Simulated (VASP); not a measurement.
# InAs (P1) in VASP: single point with r2SCAN

Aim: the single point of InAs with r2SCAN.

Program: VASP 6.6.1. These are calculated values, not measurements. Logs are shortened: lines on timing, memory, paths and dates and some standing lists are left out, and cuts for length are marked.

**1. The cell of the first run**

The typed cell holds 16 atoms: a = 8.037 Å, b = 8.037 Å, c = 8.037 Å, α = 60.00°, β = 60.00°, γ = 60.00°.

**2. Single point, r2SCAN**

POSCAR

```
InAs
1.0
    0.0000000000      5.6828672107      5.6828672107
    5.6828672107      0.0000000000      5.6828672107
    5.6828672107      5.6828672107      0.0000000000
In As
8 8
Direct
    0.0006444810     -0.0155172551      0.0021632566
   -0.0085593237     -0.0104877517      0.4961118033
    0.0236862828      0.4850672905      0.0141011565
    0.0239840199      0.5058407831      0.5055931968
    0.4974714163      0.0053103476      0.0270361763
    0.5176911392      0.0372225836      0.4646517158
    0.4818198980      0.4808890299     -0.0035233095
    0.4856731466      0.5270186490      0.4817393929
    0.2160618847      0.2692133994      0.2771050144
    0.2174382146      0.2324535223      0.7491546683
    0.2466148597      0.7937710548      0.2266965692
    0.2213582428      0.7407993789      0.7704613424
    0.7496678775      0.2495787685      0.2575997196
    0.7252700701      0.2337046513      0.7406056387
    0.7857062878      0.7482934833      0.2324086506
    0.8035370757      0.7086715826      0.7645527053
```

INCAR.step1

```
ALGO = Normal
EDIFF = 1E-4
ENCUT = 520
GGA = PE
ISMEAR = -1
LASPH = True
LCHARG = False
LREAL = Auto
LWAVE = True
NBANDS = 86
NELM = 100
PREC = Accurate
SIGMA = 0.086
```

INCAR.step2

```
ALGO = Normal
EDIFF = 1E-6
ENCUT = 520
ISIF = 2
ISMEAR = -1
ISTART = 1
LASPH = True
LCHARG = False
LMIXTAU = True
LREAL = Auto
LWAVE = False
METAGGA = R2SCAN
NBANDS = 86
NELM = 100
PREC = Accurate
SIGMA = 0.086
```

KPOINTS

```
k-points
0
Gamma
  2 2 2
```

Potentials or basis: VASP PAW PBE potentials, release 64 (In_d, As).

On the command line:

```console
> cat potpaw_PBE.64/In_d/POTCAR potpaw_PBE.64/As/POTCAR > POTCAR
> cp INCAR.step1 INCAR
> mpirun -np 1 vasp_std > vasp.out
> cp INCAR.step2 INCAR
> mpirun -np 1 vasp_std > vasp.out
```

OUTCAR:

```text
EDIFF = 1E-6
   ENCUT = 520
   ISIF = 2
   ISMEAR = -1
   ISTART = 1
   LASPH = True
   LREAL = Auto
   METAGGA = R2SCAN
   NELM = 100
   PREC = Accurate

 ion  position               nearest neighbor table
   1  0.001  0.984  0.002-  15 2.57  10 2.65  11 2.70  12 2.71  13 2.96  14 3.06   6 3.82   5 3.87
                             3 3.88   2 3.95   4 3.96   7 3.96
   2  0.991  0.990  0.496-  11 2.67  16 2.70  13 2.73  14 2.78  12 2.87   9 2.89   4 3.73   6 3.76
                             8 3.85   5 3.93   3 3.94   1 3.95
   3  0.024  0.485  0.014-  12 2.59   9 2.61  16 2.67  15 2.74  13 2.90  10 2.99   7 3.60   5 3.83
                             1 3.88   2 3.94   4 4.00   8 4.02
   4  0.024  0.506  0.506-  10 2.53  16 2.64   9 2.66  15 2.91  11 2.92  14 3.27   8 3.70   2 3.73
                             6 3.88   7 3.92   1 3.96   3 4.00
   5  0.497  0.005  0.027-  14 2.63  11 2.64  15 2.83   9 2.93  16 3.19  10 3.20   7 3.65   6 3.74
                             8 3.76   3 3.83   1 3.87   2 3.93
   6  0.518  0.037  0.465-  13 2.53  10 2.79   9 2.82  15 2.97  16 3.34  12 3.37   7 3.69   5 3.74
                             2 3.76   1 3.82   4 3.88   8 3.88
   7  0.482  0.481  0.996-   9 2.74  12 2.77  14 2.86  13 3.02  11 3.12  16 3.16   3 3.60   5 3.65
                             6 3.69   4 3.92   8 3.95   1 3.96
   8  0.486  0.527  0.482-  11 2.81  14 2.86  13 2.86  12 2.87  15 2.98  10 3.20   4 3.70   5 3.76
                             2 3.85   6 3.88   7 3.95   3 4.02
   9  0.216  0.269  0.277-   3 2.61   4 2.66   7 2.74   6 2.82   2 2.89   5 2.93
  10  0.217  0.232  0.749-   4 2.53   1 2.65   6 2.79   3 2.99   5 3.20   8 3.20
  11  0.247  0.794  0.227-   5 2.64   2 2.67   1 2.70   8 2.81   4 2.92   7 3.12
  12  0.221  0.741  0.770-   3 2.59   1 2.71   7 2.77   2 2.87   8 2.87   6 3.37
  13  0.750  0.250  0.258-   6 2.53   2 2.73   8 2.86   3 2.90   1 2.96   7 3.02
  14  0.725  0.234  0.741-   5 2.63   2 2.78   8 2.86   7 2.86   1 3.06   4 3.27
  15  0.786  0.748  0.232-   1 2.57   3 2.74   5 2.83   4 2.91   6 2.97   8 2.98
  16  0.804  0.709  0.765-   4 2.64   3 2.67   2 2.70   7 3.16   5 3.19   6 3.34

  LATTYP: Found a face centered cubic cell.
 ALAT       =    11.3657344214

  Lattice vectors:

 A1 = (   0.0000000000,   5.6828672107,   5.6828672107)
 A2 = (   5.6828672107,   0.0000000000,   5.6828672107)
 A3 = (   5.6828672107,   5.6828672107,   0.0000000000)

Analysis of symmetry for initial positions (statically):
=====================================================================
 Subroutine PRICEL returns:
 Original cell was already a primitive cell.

 Routine SETGRP: Setting up the symmetry group for a
 face centered cubic supercell.

 Subroutine GETGRP returns: Found  1 space group operations
 (whereof  1 operations were pure point group operations)
 out of a pool of 48 trial point group operations.

[... 137 lines left out ...]
   NUPDOWN=      -1.0000    fix difference up-down
   EMIN   =  10.00;   EMAX   =-10.00  energy-range for DOS
   EFERMI =   0.00;   METHOD = LEGACY
   ISMEAR =    -1;   SIGMA  =   0.09  broadening in eV -4-tet -1-fermi 0-gaus
   EFERMI_NEDOS =   21; number of points for ismear=-14 and -15
   IALGO  =     38    algorithm
   IMIX   =      4    mixing-type and parameters
     AMIX     =   0.40;   BMIX     =  1.00
     AMIX_MAG =   1.60;   BMIX_MAG =  1.00
  volume/ion in A,a.u.               =      22.94       154.81
  Fermi-wavevector in a.u.,A,eV,Ry     =   1.198445  2.264733 19.541650  1.436271
  Thomas-Fermi vector in A             =   2.334334
   LORBIT       =      0    0 simple, 1 ext, 2 COOP (PROOUT), +10 PAW based schemes
   METAGGA = R2SCAN    functional components
   LHFCALC =     F    Hartree Fock is set to
   AEXX    =    0.0000 exact exchange contribution
   IVDW    =     0    specifies the selected vdW correction
   LEPSILON=     F    determine dielectric tensor
   LRPA    =     F    only Hartree local field effects (RPA)
 non-spin polarized calculation
  energy-cutoff  :      520.00
  volume of cell :      367.06
 maximum number of plane-waves:      9922
 NGX is ok and might be reduce to    60
   NGX = 29   NGY = 29   NGZ = 29

 number of electron     144.0000008 magnetization

 Free energy of the ion-electron system (eV)
  ---------------------------------------------------
  ext. energy  EPLUGINS =         0.00000000
  ---------------------------------------------------
  free energy    TOTEN  =      -297.46172981 eV

  energy without entropy =     -297.23003386  energy(sigma->0) =     -297.34588184

 E-fermi :   6.4694     XC(G=0): -10.7968

 val. band max:        6.4525465450   @ k =   0.0000   0.5000   0.0000
 cond. band min:       6.4820195078   @ k =   0.0000   0.0000   0.0000
 fundamental gap:      0.0294729628
 Fermi energy:         6.4693938287

 k-point     1 :       0.0000    0.0000    0.0000
  band No.  band energies     occupation
      1      -9.2320      2.00000
      2      -9.2150      2.00000
      3      -9.1630      2.00000
      4      -8.9970      2.00000
      5      -8.9689      2.00000
      6      -8.9427      2.00000
[... 685 lines left out ...]
     83      10.5684      0.00000
     84      10.6001      0.00000
 [bands above 84 left out]

------------------------ aborting loop because EDIFF is reached ----------------------------------------

  FORCE on cell =-STRESS in cart. coord.  units (eV):
  Direction    XX          YY          ZZ          XY          YZ          ZX
  --------------------------------------------------------------------------------------
  -------------------------------------------------------------------------------------
  Total        7.9341125     11.9254783     14.2675222     -0.2772879      0.6160531      0.6200131
  in kB       34.6319077     52.0539716     62.2768475     -1.2103443      2.6890337      2.7063188
  external PRESSURE =      49.6542423 kB  Pullay stress =       0.0000000 kB

 VOLUME and BASIS-vectors are now :
 -----------------------------------------------------------------------------
  energy-cutoff  :      520.00
  volume of cell :      367.06
      direct lattice vectors                 reciprocal lattice vectors
     0.000000000  5.682867211  5.682867211    -0.087983756  0.087983756  0.087983756
     5.682867211  0.000000000  5.682867211     0.087983756 -0.087983756  0.087983756
     5.682867211  5.682867211  0.000000000     0.087983756  0.087983756 -0.087983756

 POSITION                                       TOTAL-FORCE (eV/Angst)
 -----------------------------------------------------------------------------------
      5.60698      0.01596      5.59835         0.350822     -0.636398      0.746362
      8.44260      8.45356     11.25749         0.452485      0.213760      0.045395
      2.83671      0.21474      2.89118        -0.526396     -0.624035     -0.639211
      5.74785      3.00952      3.01092         0.214966     -1.085626     -0.143976
      0.18382      2.98071      2.85724        -0.368605     -0.129011      0.070446
      2.85208      5.58252      3.15350         0.034755      0.343389     -1.376755
[... 8 lines left out ...]
      5.57320      5.78581      8.71752         1.102573      0.071404     -0.883129
      8.37214      8.91125      8.59368         0.208956     -0.504572     -0.547637
 -----------------------------------------------------------------------------------
    total drift:                               -0.034697     -0.013311     -0.010856

  FREE ENERGIE OF THE ION-ELECTRON SYSTEM (eV)
  ---------------------------------------------------
  free  energy   TOTEN  =      -297.4617298144 eV

  energy  without entropy=     -297.2300338581  energy(sigma->0) =     -297.34588184
```

OUTCAR.step1:

```text
EDIFF = 1E-4
   ENCUT = 520
   GGA = PE
   ISMEAR = -1
   LASPH = True
   LREAL = Auto
   NELM = 100
[... 951 lines left out ...]
      0.18382      2.98071      2.85724        -0.336304     -0.136356      0.040845
      2.85208      5.58252      3.15350        -0.047655      0.352674     -1.480114
[... 8 lines left out ...]
      5.57320      5.78581      8.71752         0.862062      0.163461     -0.801558
      8.37214      8.91125      8.59368         0.354488     -0.386451     -0.513889
 -----------------------------------------------------------------------------------
    total drift:                               -0.033667     -0.013443     -0.010027

  FREE ENERGIE OF THE ION-ELECTRON SYSTEM (eV)
  ---------------------------------------------------
  free  energy   TOTEN  =       -55.1868661254 eV

  energy  without entropy=      -54.8942447111  energy(sigma->0) =      -55.04055542
```

OSZICAR.step1:

```text
N       E                     dE             d eps       ncg     rms          rms(c)
DAV:   1     0.162325037387E+04    0.16233E+04   -0.62018E+04  1376   0.200E+03
DAV:   2     0.226046656830E+03   -0.13972E+04   -0.13652E+04  1376   0.551E+02
DAV:   3    -0.343546840201E+02   -0.26040E+03   -0.24800E+03  1550   0.231E+02
DAV:   4    -0.565190229942E+02   -0.22164E+02   -0.21257E+02  1690   0.652E+01
DAV:   5    -0.572712074517E+02   -0.75218E+00   -0.74886E+00  1840   0.116E+01    0.146E+01
DAV:   6    -0.552406080188E+02    0.20306E+01   -0.42084E+00  1800   0.171E+01    0.637E+00
DAV:   7    -0.551894333865E+02    0.51175E-01   -0.17348E+00  1936   0.736E+00    0.221E+00
DAV:   8    -0.551856459349E+02    0.37875E-02   -0.18462E-01  1840   0.313E+00    0.147E+00
DAV:   9    -0.551862542114E+02   -0.60828E-03   -0.30095E-02  1760   0.102E+00    0.715E-01
DAV:  10    -0.551865687989E+02   -0.31459E-03   -0.54961E-03  1848   0.685E-01    0.341E-01
DAV:  11    -0.551868484955E+02   -0.27970E-03   -0.11250E-03  1488   0.255E-01    0.707E-02
DAV:  12    -0.551868661254E+02   -0.17630E-04   -0.13802E-04   832   0.110E-01
   1 F= -.55186866E+02 E0= -.55040555E+02  d E =-.292621E+00
```

It took 10 min on 1 thread of Intel Xeon 6975P-C (Granite Rapids), shared host; peak memory 0.62 GiB.

What came out:

```
Free energy            : -297.4617 eV
Pressure               : 5.0 GPa
Largest force          : 1.419 eV/Å
Band gap on the k mesh : 0.02 eV (least direct gap 0.10 eV)
```

Forces on the atoms (eV/Å):
```
In   0.351 -0.636  0.746
In   0.452  0.214  0.045
In  -0.526 -0.624 -0.639
In   0.215 -1.086 -0.144
In  -0.369 -0.129  0.070
In   0.035  0.343 -1.377
In  -0.079  0.208  0.868
In  -0.110  0.501 -0.082
As  -0.421  0.430 -0.304
As  -0.301  1.213  0.228
As  -0.270  0.710  0.251
As  -0.826  0.183  0.815
As   0.068 -0.621  0.989
As   0.470 -0.273 -0.035
As   1.103  0.071 -0.883
As   0.209 -0.505 -0.548
```

Stress tensor (GPa, compression positive):
```
 3.46 -0.12  0.27
-0.12  5.21  0.27
 0.27  0.27  6.23
```

Caveat: the k points lie up to 0.48 Å⁻¹ apart; the smearing spreads over this small gap; the atoms stand as in a frame of molecular dynamics; the structure was generated, so it needn't be the stable form of InAs; semilocal functionals underestimate gaps, and a narrow one can read as zero; the PAW data sets were made with another functional, which shifts forces and pressure a little; spin-orbit coupling is left out, which moves the levels of the heavy elements. A k mesh can miss the band edges.
